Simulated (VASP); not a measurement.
# SrVO3 in VASP: relaxation of the atoms with PBE

Aim: the relaxation of the atoms of SrVO3 with PBE.

Program: VASP 6.6.1. These are calculated values, not measurements. Logs are shortened: lines on timing, memory, paths and dates and some standing lists are left out, and cuts for length are marked.

**1. The cell of the first run**

The cell holds a slab with vacuum, 5 atoms: a = 3.859 Å, b = 3.859 Å, c = 15.929 Å, α = 90.00°, β = 90.00°, γ = 90.00°.

**2. Relaxation of the atoms, PBE**

The input, INCAR:

```
  ALGO = Normal
  DIPOL = 0.5 0.5 0.512
  EDIFF = 1E-7
  EDIFFG = -0.01
  ENCUT = 520
  GGA = PE
  GGA_COMPAT = F
  IBRION = 2
  IDIPOL = 3
  ISIF = 2
  ISMEAR = 1
  LASPH = T
  LCHARG = F
  LDIPOL = T
  LREAL = F
  LWAVE = F
  NELM = 120
  NELMDL = -8
  NELMIN = 4
  NSW = 80
  PREC = Accurate
  SIGMA = 0.1
```

The input, KPOINTS:

```
k-points
0
Gamma
  10 10 1
```

The input, POSCAR:

```
SrVO3
1.0
    3.8585533425      0.0000000000      0.0000000000
    0.0000000000      3.8585533425      0.0000000000
    0.0000000000      0.0000000000     15.9292766713
Sr O V
1 3 1
Direct
    0.0000000000      0.0000000000      0.4394424270
    0.5000000000      0.5000000000      0.4394424270
    0.0000000000      0.5000000000      0.5605575730
    0.5000000000      0.0000000000      0.5605575730
    0.5000000000      0.5000000000      0.5605575730
```

Potentials or basis: VASP PAW PBE potentials, release 64 (Sr_sv, O, V_sv).

Command:

```console
$ cat potpaw_PBE.64/Sr_sv/POTCAR potpaw_PBE.64/O/POTCAR potpaw_PBE.64/V_sv/POTCAR > POTCAR
$ mpirun -np 1 vasp_std > vasp.out
```

OUTCAR:

```text
EDIFF = 1E-7
   EDIFFG = -0.01
   ENCUT = 520
   GGA = PE
   IBRION = 2
   ISIF = 2
   ISMEAR = 1
   LASPH = T
   LREAL = F
   NELM = 120
   NELMDL = -8
   NELMIN = 4
   NSW = 80
   PREC = Accurate

 ion  position               nearest neighbor table
   1  0.000  0.000  0.439-   3 2.73   4 2.73   3 2.73   4 2.73   2 2.73   2 2.73   2 2.73   2 2.73
                             5 3.34   5 3.34   5 3.34   5 3.34
   2  0.500  0.500  0.439-   5 1.93   1 2.73   1 2.73   1 2.73   1 2.73
   3  0.000  0.500  0.561-   5 1.93   5 1.93   1 2.73   1 2.73
   4  0.500  0.000  0.561-   5 1.93   5 1.93   1 2.73   1 2.73
   5  0.500  0.500  0.561-   2 1.93   3 1.93   4 1.93   4 1.93   3 1.93   1 3.34   1 3.34   1 3.34
                             1 3.34

  LATTYP: Found a simple tetragonal cell.
 ALAT       =     3.8585533425
 C/A-ratio  =     4.1283028268

  Lattice vectors:

 A1 = (   3.8585533425,   0.0000000000,   0.0000000000)
 A2 = (   0.0000000000,   3.8585533425,   0.0000000000)
 A3 = (   0.0000000000,   0.0000000000,  15.9292766713)

Analysis of symmetry for initial positions (statically):
=====================================================================
 Subroutine PRICEL returns:
 Original cell was already a primitive cell.

 Routine SETGRP: Setting up the symmetry group for a
 simple tetragonal supercell.

 Subroutine GETGRP returns: Found  8 space group operations
 (whereof  8 operations were pure point group operations)
 out of a pool of 16 trial point group operations.

The static configuration has the point symmetry C_4v.

Analysis of symmetry for dynamics (positions and initial velocities):
=====================================================================
 Subroutine PRICEL returns:
 Original cell was already a primitive cell.

 Routine SETGRP: Setting up the symmetry group for a
 simple tetragonal supercell.

 Subroutine GETGRP returns: Found  8 space group operations
 (whereof  8 operations were pure point group operations)
 out of a pool of 16 trial point group operations.

The dynamic configuration has the point symmetry C_4v.

 Subroutine INISYM returns: Found  8 space group operations
 (whereof  8 operations are pure point group operations),
 and found     1 'primitive' translations

----------------------------------------------------------------------------------------

                                     Primitive cell

  volume of cell :     237.1620

  direct lattice vectors                    reciprocal lattice vectors
     3.858553343  0.000000000  0.000000000     0.259164488  0.000000000  0.000000000
     0.000000000  3.858553343  0.000000000     0.000000000  0.259164488  0.000000000
     0.000000000  0.000000000 15.929276671     0.000000000  0.000000000  0.062777490

  length of vectors
     3.858553343  3.858553343 15.929276671     0.259164488  0.259164488  0.062777490

  position of ions in fractional coordinates (direct lattice)
     0.000000000  0.000000000  0.439442427
     0.500000000  0.500000000  0.439442427
     0.000000000  0.500000000  0.560557573
     0.500000000  0.000000000  0.560557573
     0.500000000  0.500000000  0.560557573

  ion indices of the primitive-cell ions
   primitive index   ion index
                 1           1
                 2           2
                 3           3
                 4           4
                 5           5

----------------------------------------------------------------------------------------

 KPOINTS: k-points

Automatic generation of k-mesh.
 Grid dimensions read from file:
 generate k-points for:   10   10    1

 Generating k-lattice:

  Cartesian coordinates                     Fractional coordinates (reciprocal lattice)
     0.025916449  0.000000000  0.000000000     0.100000000  0.000000000  0.000000000
     0.000000000  0.025916449  0.000000000     0.000000000  0.100000000  0.000000000
     0.000000000  0.000000000  0.062777490     0.000000000  0.000000000  1.000000000

  Length of vectors
     0.025916449  0.025916449  0.062777490

  Shift w.r.t. Gamma in fractional coordinates (k-lattice)
     0.000000000  0.000000000  0.000000000

 Subroutine IBZKPT returns following result:
 ===========================================

 Found     21 irreducible k-points:

 Following reciprocal coordinates:
            Coordinates               Weight
  0.000000  0.000000  0.000000      1.000000
  0.100000  0.000000  0.000000      4.000000
  0.200000  0.000000  0.000000      4.000000
  0.300000  0.000000  0.000000      4.000000
  0.400000  0.000000  0.000000      4.000000
  0.500000  0.000000  0.000000      2.000000
[... 13 lines left out ...]
  0.500000  0.400000  0.000000      4.000000
  0.500000  0.500000  0.000000      1.000000
   k-points           NKPTS =     21   k-points in BZ     NKDIM =     21   number of bands    NBANDS=     24
   number of dos      NEDOS =    301   number of ions     NIONS =      5
   total plane-waves  NPLWV = 108000
   dimension x,y,z NGX =    30 NGY =   30 NGZ =  120
   dimension x,y,z NGXF=    60 NGYF=   60 NGZF=  240
   ions per type =               1   3   1
   NGX,Y,Z   is equivalent  to a cutoff of  12.93, 12.93, 12.52 a.u.
   NGXF,Y,Z  is equivalent  to a cutoff of  25.85, 25.85, 25.05 a.u.
 SYSTEM =  unknown system
   PREC   = accura    normal or accurate (medium, high low for compatibility)
   ISTART =      0    job   : 0-new  1-cont  2-samecut
   ICHARG =      2    charge: 1-file 2-atom 10-const
   ISPIN  =      1    spin polarized calculation?
   LNONCOLLINEAR =      F non collinear calculations
   LSORBIT =      F    spin-orbit coupling
   LASPH  =      T    aspherical Exc in radial PAW
   ENCUT  =  520.0 eV  38.22 Ry    6.18 a.u.   7.17  7.17 29.62*2*pi/ulx,y,z
   NELM   =    120;   NELMIN=  4; NELMDL= -8     # of ELM steps
   EDIFF  = 0.1E-06   stopping-criterion for ELM
   LREAL  =      F    real-space projection
   EDIFFG = -.1E-01   stopping-criterion for IOM
   NSW    =     80    number of steps for IOM
   IBRION =      2    ionic relax: 0-MD 1-quasi-New 2-CG
   NFREE  =      1    steps in history (QN), initial steepest desc. (CG)
   ISIF   =      2    stress and relaxation
   ISYM   =      2    0-nonsym 1-usesym 2-fastsym
   POTIM  = 0.5000    time-step for ionic-motion
   TEBEG  =    0.0;   TEEND  =   0.0 temperature during run
   PSTRESS=    0.0 pullay stress
   NELECT =      41.0000    total number of electrons
   NUPDOWN=      -1.0000    fix difference up-down
   EMIN   =  10.00;   EMAX   =-10.00  energy-range for DOS
   EFERMI =   0.00;   METHOD = LEGACY
   ISMEAR =     1;   SIGMA  =   0.10  broadening in eV -4-tet -1-fermi 0-gaus
   EFERMI_NEDOS =   21; number of points for ismear=-14 and -15
   IALGO  =     38    algorithm
   IMIX   =      4    mixing-type and parameters
     AMIX     =   0.40;   BMIX     =  1.00
     AMIX_MAG =   1.60;   BMIX_MAG =  1.00
  volume/ion in A,a.u.               =      47.43       320.09
  Fermi-wavevector in a.u.,A,eV,Ry     =   0.911985  1.723402 11.316195  0.831717
  Thomas-Fermi vector in A             =   2.036328
   LORBIT       =      0    0 simple, 1 ext, 2 COOP (PROOUT), +10 PAW based schemes
   GGA     = PE    functional components
   LHFCALC =     F    Hartree Fock is set to
   AEXX    =    0.0000 exact exchange contribution
   IVDW    =     0    specifies the selected vdW correction
   LEPSILON=     F    determine dielectric tensor
   LRPA    =     F    only Hartree local field effects (RPA)
 conjugate gradient relaxation of ions
 non-spin polarized calculation
 Methfessel and Paxton  Order N= 1 SIGMA  =   0.10
  energy-cutoff  :      520.00
  volume of cell :      237.16
 maximum number of plane-waves:      6410
 NGX is ok and might be reduce to    30
   NGX = 15   NGY = 15   NGZ = 59

 dipolmoment           0.000000      0.000000     -0.083103 electrons x Angstroem

--------------------------------------- Ionic step        1  -------------------------------------------

 number of electron      41.0000025 magnetization

 Free energy of the ion-electron system (eV)
  ---------------------------------------------------
  ext. energy  EPLUGINS =         0.00000000
  ---------------------------------------------------
  free energy    TOTEN  =       -37.09659673 eV

  energy without entropy =      -37.09028643  energy(sigma->0) =      -37.09449330

------------------------ aborting loop because EDIFF is reached ----------------------------------------

  FORCE on cell =-STRESS in cart. coord.  units (eV):
  Direction    XX          YY          ZZ          XY          YZ          ZX
  --------------------------------------------------------------------------------------
  -------------------------------------------------------------------------------------
  Total       -6.4219454     -6.4219454     -2.5601010      0.0000000      0.0000000      0.0000000
  in kB      -43.3842523    -43.3842523    -17.2950815      0.0000000      0.0000000      0.0000000
  external PRESSURE =     -34.6878620 kB  Pullay stress =       0.0000000 kB
[... 98 lines left out ...]
  FREE ENERGIE OF THE ION-ELECTRON SYSTEM (eV)
  ---------------------------------------------------
  free  energy   TOTEN  =       -37.3247950106 eV

  energy  without entropy=      -37.3113111440  energy(sigma->0) =      -37.32030039

[... ionic steps 4 to 10 ...]

--------------------------------------- Ionic step       11  -------------------------------------------

 number of electron      41.0000013 magnetization

------------------------ aborting loop because EDIFF is reached ----------------------------------------
[... 73 lines left out ...]
--------------------------------------- Ionic step       13  -------------------------------------------

 number of electron      41.0000013 magnetization

 dipolmoment           0.000000      0.000000      0.193299 electrons x Angstroem

 Free energy of the ion-electron system (eV)
  ---------------------------------------------------
  ext. energy  EPLUGINS =         0.00000000
  ---------------------------------------------------
  free energy    TOTEN  =       -37.49721056 eV

  energy without entropy =      -37.48771914  energy(sigma->0) =      -37.49404675

 E-fermi :  -0.5735     XC(G=0):  -3.6368

 val. band max:       -0.5816162599   @ k =   0.2000   0.0000   0.0000
 cond. band min:      -0.5731454737   @ k =   0.3000   0.0000   0.0000
 fundamental gap:      0.0084707862
 Fermi energy:        -0.5735382567

 k-point     1 :       0.0000    0.0000    0.0000
  band No.  band energies     occupation
      1     -66.5110      2.00000
      2     -40.5012      2.00000
      3     -40.2816      2.00000
      4     -40.2816      2.00000
      5     -35.7644      2.00000
      6     -20.2280      2.00000
[... 556 lines left out ...]
     23       0.8108     -0.00000
     24       1.1656     -0.00000

------------------------ aborting loop because EDIFF is reached ----------------------------------------

 vacuum level on the upper side and lower side of the slab       (xc-potential included)         1.012        -1.253

  FORCE on cell =-STRESS in cart. coord.  units (eV):
  Direction    XX          YY          ZZ          XY          YZ          ZX
  --------------------------------------------------------------------------------------
  -------------------------------------------------------------------------------------
  Total       -2.8358984     -2.8358984     -0.0771606      0.0000000      0.0000000      0.0000000
  in kB      -19.1582653    -19.1582653     -0.5212681      0.0000000      0.0000000      0.0000000
  external PRESSURE =     -12.9459329 kB  Pullay stress =       0.0000000 kB
[... 20 lines left out ...]
  FREE ENERGIE OF THE ION-ELECTRON SYSTEM (eV)
  ---------------------------------------------------
  free  energy   TOTEN  =       -37.4972105585 eV

  energy  without entropy=      -37.4877191367  energy(sigma->0) =      -37.49404675

 reached required accuracy - stopping structural energy minimisation

 vacuum level on the upper side and lower side of the slab         3.247         0.900
```

It took 25 min on 1 thread of Intel Xeon 8259CL, shared host; peak memory 0.42 GiB.

What came out:

| Item | Value |
| --- | --- |
| Free energy | -37.4972 eV |
| Energy gained by relaxing | 80.1 meV/atom |
| Ionic steps | 13 |
| Largest force after relaxing | 0.008 eV/Å |
| Band gap on the k mesh | zero (an odd number of electrons rules out a gap without spin polarisation) |

Forces on the atoms (eV/Å):
```
Sr   0.000  0.000  0.001
O    0.000  0.000  0.008
O    0.000  0.000 -0.002
O    0.000  0.000 -0.002
V    0.000  0.000 -0.004
```

The path:
| step | energy change (eV) | largest force (eV/Å) | pressure (GPa) |
| --- | --- | --- | --- |
| 1 | 0.0000 | 2.2178 | -3.47 |
| 2 | -0.2222 | 1.3215 | -2.64 |
| 3 | -0.2282 | 1.2641 | -2.47 |
| 4 | -0.3667 | 0.5509 | -2.17 |
| 5 | -0.3782 | 0.5310 | -2.07 |
| 6 | -0.3784 | 0.5838 | -2.05 |
| 7 | -0.3984 | 0.2218 | -1.51 |
| 8 | -0.4005 | 0.0390 | -1.26 |
| 9 | -0.4005 | 0.0520 | -1.28 |
| 10 | -0.4006 | 0.0297 | -1.29 |
| 11 | -0.4006 | 0.0274 | -1.29 |
| 12 | -0.4006 | 0.0139 | -1.29 |
| 13 | -0.4006 | 0.0079 | -1.29 |

Final structure:
```xyz
5
Lattice="3.8586 0.0000 0.0000 0.0000 3.8586 0.0000 0.0000 0.0000 15.9293" Properties=species:S:1:pos:R:3 pbc="T T T"
Sr    0.0000    0.0000    7.2664
O     1.9293    1.9293    6.9440
O     0.0000    1.9293    8.8998
O     1.9293    0.0000    8.8998
V     1.9293    1.9293    8.7778
```

Caveat: an odd number of electrons without spin polarisation forces a metal; a magnetic or distorted state may lie lower; the run has no spin polarisation; semilocal functionals often make such compounds metallic where correlation or magnetic order opens a gap, which also shifts bond lengths. With open d or f shells a metallic result of PBE can be an artefact of self-interaction; +U or a hybrid may open a gap.
